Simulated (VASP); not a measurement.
Method: revPBE GGA, VASP's PBE PAW potentials (set 64) (plane waves; VASP).

The input files of a VASP run:

File KPOINTS:
```
Automatic
0
Gamma
  5 5 3
0 0 0
```

INCAR:
```
! general
SYSTEM  = PbI2
PREC    = Accurate
ENCUT   = 520
LREAL   = .FALSE.
LASPH   = .TRUE.

! electronic loop
EDIFF   = 1E-6
NELM    = 100   ! most electronic steps
ALGO    = Normal   ! blocked Davidson
LMAXMIX = 4

! smearing
ISMEAR  = 0
SIGMA   = 0.05

! functional
GGA     = RE   ! revPBE

! ions
IBRION  = 2
NSW     = 60   ! most ionic steps
ISIF    = 3
EDIFFG  = -0.02

! output
LWAVE   = .FALSE.
LCHARG  = .FALSE.
```

### POSCAR
```
PbI2
1.0
  2.3846903631  -4.1304050489   0.0000000000
  2.3846903631   4.1304050489   0.0000000000
  0.0000000000   0.0000000000   9.0590011332
Pb I
1 2
Cartesian
  4.7693807262   0.0000000000   0.0000000000
  2.3846903631   1.3768044366   1.8431890840
  2.3846903631  -1.3768044366   7.2158120492
```

POTCAR, in this order: Pb_d I (PBE.64 set). Program: vasp_std.

Output of the run:

**OSZICAR**
```
       N       E                     dE             d eps       ncg     rms          rms(c)
DAV:   1     0.232093084868E+03    0.23209E+03   -0.11219E+04   432   0.128E+03
DAV:   2     0.120524651524E+02   -0.22004E+03   -0.21548E+03   554   0.311E+02
DAV:   3    -0.761077792215E+01   -0.19663E+02   -0.19595E+02   536   0.102E+02
DAV:   4    -0.823939525127E+01   -0.62862E+00   -0.62805E+00   616   0.266E+01
DAV:   5    -0.824570878029E+01   -0.63135E-02   -0.63129E-02   524   0.208E+00    0.311E+00
DAV:   6    -0.797572395776E+01    0.26998E+00   -0.66890E-01   506   0.540E+00    0.213E+00
DAV:   7    -0.796945468197E+01    0.62693E-02   -0.27395E-01   516   0.261E+00    0.119E+00
DAV:   8    -0.797569179315E+01   -0.62371E-02   -0.34899E-02   434   0.175E+00    0.269E-01
DAV:   9    -0.797585752214E+01   -0.16573E-03   -0.53834E-03   496   0.587E-01    0.119E-01
DAV:  10    -0.797618435464E+01   -0.32683E-03   -0.97307E-04   436   0.240E-01    0.435E-02
DAV:  11    -0.797623042510E+01   -0.46070E-04   -0.15508E-04   480   0.732E-02    0.154E-02
DAV:  12    -0.797623396617E+01   -0.35411E-05   -0.32237E-05   534   0.318E-02    0.776E-03
DAV:  13    -0.797623354470E+01    0.42147E-06   -0.47717E-06   488   0.132E-02
   1 F= -.79762335E+01 E0= -.79762335E+01  d E =-.797623E+01
```

OUTCAR:
```
------------------------ aborting loop because EDIFF is reached ----------------------------------------
  FORCE on cell =-STRESS in cart. coord.  units (eV):
  Direction    XX          YY          ZZ          XY          YZ          ZX
  --------------------------------------------------------------------------------------
  Total       -0.0019305     -0.0019305      0.0388585      0.0000000      0.0000000      0.0000000
  in kB       -0.0173321     -0.0173321      0.3488687      0.0000000      0.0000000      0.0000000
  external PRESSURE =       0.1047348 kB  Pullay stress =       0.0000000 kB
  volume of cell :      178.46
      direct lattice vectors                 reciprocal lattice vectors
     2.384690363 -4.130405049  0.000000000     0.209670827 -0.121053503  0.000000000
     2.384690363  4.130405049  0.000000000     0.209670827  0.121053503  0.000000000
     0.000000000  0.000000000  9.059001133     0.000000000  0.000000000  0.110387446
  FREE ENERGIE OF THE ION-ELECTRON SYSTEM (eV)
  ---------------------------------------------------
  free  energy   TOTEN  =        -7.9762335447 eV

  energy  without entropy=       -7.9762335447  energy(sigma->0) =       -7.97623354

 reached required accuracy - stopping structural energy minimisation
```
(Selected blocks of OUTCAR.)

Without a dispersion term in the relaxation, distances and binding between the weakly bound layers, chains or molecules are unreliable, and so is what depends on them.

The compound is PbI2 in the 1T layered structure. It was relaxed first, which changed the volume by +42 %. The start is the result of an earlier pass.
